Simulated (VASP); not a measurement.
A convergence study with VASP on CuI (zinc blende): a few settings are varied, all else stays as given below, so the limit is that of these other settings. The cell's lengths are 1 % over those of the tabulated start and one atom is moved, so it is off equilibrium.

```xyz
2
Lattice="0.0000 3.0553 3.0553 3.0553 0.0000 3.0553 3.0553 3.0553 0.0000" Properties=species:S:1:pos:R:3 pbc="T T T"
Cu     0.0000     0.0000     0.0000
I      1.5882     1.5276     1.5276
```

Computed with PBE GGA, VASP's PBE PAW potentials (set 64) (plane waves; VASP). The last row used: LREAL = Auto, 600 eV cut-off, 6×6×6 Γ-centred mesh, Gaussian smearing of 0.050 eV, potentials Cu I.

Unless said otherwise, spin-orbit coupling is left out, though it shifts the bands of the heavy elements here. Gaps are read on the run's mesh, which can miss a band edge.

```json
[
 {"setting": "ENCUT = 300, LREAL = .FALSE., PREC = Normal", "E (eV/atom)": "-2.7793", "pressure (GPa)": "-0.90", "gap on the mesh (eV)": "1.066", "plane waves": "692"},
 {"setting": "ENCUT = 400, LREAL = .FALSE., PREC = Normal", "E (eV/atom)": "-2.7778", "pressure (GPa)": "-0.67", "gap on the mesh (eV)": "1.066", "plane waves": "1056"},
 {"setting": "ENCUT = 500, LREAL = .FALSE., PREC = Normal", "E (eV/atom)": "-2.7775", "pressure (GPa)": "-0.49", "gap on the mesh (eV)": "1.068", "plane waves": "1464"},
 {"setting": "ENCUT = 600, LREAL = .FALSE., PREC = Normal", "E (eV/atom)": "-2.7777", "pressure (GPa)": "-0.47", "gap on the mesh (eV)": "1.068", "plane waves": "1932"},
 {"setting": "ENCUT = 300, LREAL = .FALSE., PREC = Accurate", "E (eV/atom)": "-2.7780", "pressure (GPa)": "-0.96", "gap on the mesh (eV)": "1.066", "plane waves": "692"},
 {"setting": "ENCUT = 400, LREAL = .FALSE., PREC = Accurate", "E (eV/atom)": "-2.7778", "pressure (GPa)": "-0.67", "gap on the mesh (eV)": "1.066", "plane waves": "1056"},
 {"setting": "ENCUT = 500, LREAL = .FALSE., PREC = Accurate", "E (eV/atom)": "-2.7776", "pressure (GPa)": "-0.49", "gap on the mesh (eV)": "1.068", "plane waves": "1464"},
 {"setting": "ENCUT = 600, LREAL = .FALSE., PREC = Accurate", "E (eV/atom)": "-2.7777", "pressure (GPa)": "-0.47", "gap on the mesh (eV)": "1.068", "plane waves": "1932"},
 {"setting": "ENCUT = 300, LREAL = Auto, PREC = Normal", "E (eV/atom)": "-2.7796", "pressure (GPa)": "-0.92", "gap on the mesh (eV)": "1.066", "plane waves": "692"},
 {"setting": "ENCUT = 400, LREAL = Auto, PREC = Normal", "E (eV/atom)": "-2.7780", "pressure (GPa)": "-0.69", "gap on the mesh (eV)": "1.066", "plane waves": "1056"},
 {"setting": "ENCUT = 500, LREAL = Auto, PREC = Normal", "E (eV/atom)": "___", "pressure (GPa)": "___", "gap on the mesh (eV)": "1.068", "plane waves": "1464"},
 {"setting": "ENCUT = 600, LREAL = Auto, PREC = Normal", "E (eV/atom)": "-2.7781", "pressure (GPa)": "-0.38", "gap on the mesh (eV)": "1.068", "plane waves": "1932"},
 {"setting": "ENCUT = 300, LREAL = Auto, PREC = Accurate", "E (eV/atom)": "-2.7781", "pressure (GPa)": "-0.95", "gap on the mesh (eV)": "1.066", "plane waves": "692"},
 {"setting": "ENCUT = 400, LREAL = Auto, PREC = Accurate", "E (eV/atom)": "-2.7780", "pressure (GPa)": "-0.67", "gap on the mesh (eV)": "1.066", "plane waves": "1056"},
 {"setting": "ENCUT = 500, LREAL = Auto, PREC = Accurate", "E (eV/atom)": "-2.7782", "pressure (GPa)": "-0.51", "gap on the mesh (eV)": "1.068", "plane waves": "1464"},
 {"setting": "ENCUT = 600, LREAL = Auto, PREC = Accurate", "E (eV/atom)": "-2.7783", "pressure (GPa)": "-0.44", "gap on the mesh (eV)": "1.068", "plane waves": "1932"}
]
```

Problem. Complete the blanks.

Solution. 
- ENCUT = 500, LREAL = Auto, PREC = Normal, E (eV/atom): -2.7784
- ENCUT = 500, LREAL = Auto, PREC = Normal, pressure (GPa): -0.48

Left out are rungs that failed or repeat a setting and relaxations that didn't move; long series are thinned to 24 rows.

The compound is CuI in the zinc blende structure. The cell was not relaxed at this level, it is distorted from the ideal structure.
